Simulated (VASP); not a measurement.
These are PBEsol GGA, VASP's PBE PAW potentials (set 64) (plane waves; VASP) values and carry that method's errors.

A VASP calculation is set up with these files.

INCAR:
```
# general
SYSTEM  = As
PREC    = Accurate
ENCUT   = 520
LREAL   = .FALSE.
LASPH   = .TRUE.
ICHARG  = 11

# electronic loop
EDIFF   = 1E-7
NELM    = 100
ALGO    = Normal
LMAXMIX = 4

# smearing
ISMEAR  = 0
SIGMA   = 0.05

# functional
GGA     = PS

# output
LWAVE   = .FALSE.
LCHARG  = .FALSE.
LORBIT  = 11
```

### POSCAR
```
As
1
    3.5352000183    -1.8946130567    -0.0536344132
    3.5352000183     1.8946130567    -0.0536344132
    2.5673953994     0.0000000000     3.0819723693
As
2
Direct
  0.2304896472   0.2304896472   0.2304896472
  0.7695103528   0.7695103528   0.7695103528
```

**KPOINTS**
```
k-points along high-symmetry lines
12
Line-mode
Reciprocal
  0.000000   0.000000   0.000000 ! GAMMA
  0.500000   0.500000   0.500000 ! T

  0.500000   0.500000   0.500000 ! T
  0.769824   0.230176   0.500000 ! H_2

  0.500000  -0.230176   0.230176 ! H_0
  0.500000   0.000000   0.000000 ! L

  0.500000   0.000000   0.000000 ! L
  0.000000   0.000000   0.000000 ! GAMMA

  0.000000   0.000000   0.000000 ! GAMMA
  0.365088  -0.365088  -0.000000 ! S_0

  0.634912  -0.000000   0.365088 ! S_2
  0.500000  -0.000000   0.500000 ! F

  0.500000  -0.000000   0.500000 ! F
  0.000000   0.000000   0.000000 ! GAMMA
```

POTCAR, in this order: As (PBE.64 set). Program: vasp_std. Read from the step before: CHGCAR.

Output

File OUTCAR:
```
 ion  position               nearest neighbor table
   1  0.230  0.230  0.230-   2 2.54   2 2.54   2 2.54
   2  0.770  0.770  0.770-   1 2.54   1 2.54   1 2.54
  LATTYP: Found a trigonal (rhomboedric) cell.
 ALAT       =     4.0112435047
 COS(alpha) =     0.5538170107
 Subroutine PRICEL returns:
 Original cell was already a primitive cell.
 Subroutine GETGRP returns: Found 12 space group operations
The static configuration has the point symmetry D_3d.
The dynamic configuration has the point symmetry D_3d.
 Subroutine INISYM returns: Found 12 space group operations
   k-points           NKPTS =     84   k-points in BZ     NKDIM =     84   number of bands    NBANDS=      9
   number of dos      NEDOS =    301   number of ions     NIONS =      2
   total plane-waves  NPLWV =  27000
   dimension x,y,z NGX =    30 NGY =   30 NGZ =   30
   dimension x,y,z NGXF=    60 NGYF=   60 NGZF=   60
   ions per type =               2
   PREC   = accura    normal or accurate (medium, high low for compatibility)
   ISTART =      0    job   : 0-new  1-cont  2-samecut
   ICHARG =     11    charge: 1-file 2-atom 10-const
   ISPIN  =      1    spin polarized calculation?
   LNONCOLLINEAR =      F non collinear calculations
   LSORBIT =      F    spin-orbit coupling
   INIWAV =      1    electr: 0-lowe 1-rand  2-diag
   ENCUT  =  520.0 eV  38.22 Ry    6.18 a.u.   7.46  7.46  7.46*2*pi/ulx,y,z
   NELM   =    100;   NELMIN=  2; NELMDL= -5     # of ELM steps
   EDIFF  = 0.1E-06   stopping-criterion for ELM
   LREAL  =      F    real-space projection
   NLSPLINE    = F    spline interpolate recip. space projectors
   LMAXMIX     =    4 max onsite mixed and CHGCAR
   VOSKOWN=      0    Vosko Wilk Nusair interpolation
   EDIFFG = 0.1E-05   stopping-criterion for IOM
   NSW    =      0    number of steps for IOM
   NBLOCK =      1;   KBLOCK =      1    inner block; outer block
   IBRION =     -1    ionic relax: 0-MD 1-quasi-New 2-CG
   NFREE  =      0    steps in history (QN), initial steepest desc. (CG)
   ISIF   =      2    stress and relaxation
   ISYM   =      2    0-nonsym 1-usesym 2-fastsym
   TEIN   =    0.0    initial temperature
...
```

OSZICAR:
```
       N       E                     dE             d eps       ncg     rms          rms(c)
DAV:   1     0.338087055021E+02    0.33809E+02   -0.44586E+03  1512   0.922E+02
DAV:   2    -0.650668996242E+01   -0.40315E+02   -0.38620E+02  2340   0.123E+02
DAV:   3    -0.773672697106E+01   -0.12300E+01   -0.12226E+01  1769   0.263E+01
DAV:   4    -0.774364031203E+01   -0.69133E-02   -0.67722E-02  2010   0.189E+00
DAV:   5    -0.774366267657E+01   -0.22365E-04   -0.22360E-04  1749   0.812E-02
DAV:   6    -0.774366280873E+01   -0.13216E-06   -0.13169E-06  1923   0.513E-03
DAV:   7    -0.774366280949E+01   -0.76210E-09   -0.10096E-08  1725   0.345E-04
   1 F= -.77436628E+01 E0= -.77431831E+01  d E =-.959344E-03
```

**OUTCAR**
```
 val. band max:        5.3398458274   @ k =   0.5736   0.4264   0.5000

 cond. band min:       5.5014344489   @ k =   0.5491   0.4509   0.5000



 k-point     1 :       0.0000    0.0000    0.0000
  band No.  band energies     occupation
      1      -9.5175      2.00000
      2       0.0415      2.00000
      3       3.2470      2.00000
      4       3.5373      2.00000
      5       3.5373      2.00000
      6       7.7225      0.00000
      7       8.7361      0.00000
      8       8.7361      0.00000
      9      12.0327      0.00000

 k-point     2 :       0.0455    0.0455    0.0455
  band No.  band energies     occupation
      1      -9.4957      2.00000
      2      -0.1099      2.00000
      3       3.3534      2.00000
      4       3.5400      2.00000
      5       3.5400      2.00000
      6       7.7222      0.00000
      7       8.6582      0.00000
      8       8.6582      0.00000
      9      12.0567      0.00000

 k-point     3 :       0.0909    0.0909    0.0909
  band No.  band energies     occupation
      1      -9.4307      2.00000
      2      -0.5047      2.00000
      3       3.5484      2.00000
      4       3.5484      2.00000
      5       3.6123      2.00000
      6       7.7209      0.00000
      7       8.4417      0.00000
      8       8.4417      0.00000
      9      12.1038      0.00000

 k-point     4 :       0.1364    0.1364    0.1364
  band No.  band energies     occupation
      1      -9.3235      2.00000
      2      -1.0386      2.00000
      3       3.5638      2.00000
      4       3.5638      2.00000
      5       3.9187      2.00000
      6       7.7148      0.00000
      7       8.1280      0.00000
      8       8.1280      0.00000
      9      11.8835      0.00000

 k-point     5 :       0.1818    0.1818    0.1818
  band No.  band energies     occupation
      1      -9.1759      2.00000
      2      -1.6366      2.00000
      3       3.5880      2.00000
      4       3.5880      2.00000
...
```

The density is held fixed in this step, so its total energy and stress have no physical meaning.

The compound is As in the a7 structure. It was relaxed first. It has no band gap at this level: the "val. band max" and "cond. band min" above are only the highest occupied and lowest empty states among the sampled k-points, and their difference isn't a gap.
